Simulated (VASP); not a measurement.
Input:

```
Li2Te
1.0
    0.00000     3.22491     3.22491
    3.22491     0.00000     3.22491
    3.22491     3.22491     0.00000
Li Te
2 1
Cartesian
  1.61245   1.61245   1.61245
  4.83736   4.83736   4.83736
  0.00000   0.00000   0.00000
```

The numbers are results of PBEsol GGA, VASP's PBE PAW potentials (set 64) (plane waves; VASP), not measurements. Run with 520 eV cut-off, Gaussian smearing of 0.050 eV, potentials Li_sv Te.

Unless said otherwise, spin-orbit coupling is left out, though it shifts the bands of the heavy elements here.

Give the energies of bands 4 to 9 at the high-symmetry points, in eV from the valence-band maximum.

```
band     Γ      X      U      L      W
----  ----  -----  -----  -----  -----
4     0.00  -2.50  -2.26  -3.04  -2.07
5     0.00  -1.53  -2.21  -0.58  -2.07
6     0.00  -1.53  -1.26  -0.58  -1.84
7     3.14   2.34   3.30   4.16   4.46
8     4.39   4.55   5.75   4.71   5.39
9     4.39   9.22   7.43   4.71   6.39
```

The gap is indirect, 2.34 eV, from the valence maximum at Γ to the conduction minimum at X.

The compound is Li2Te in the antifluorite structure. It was relaxed first.
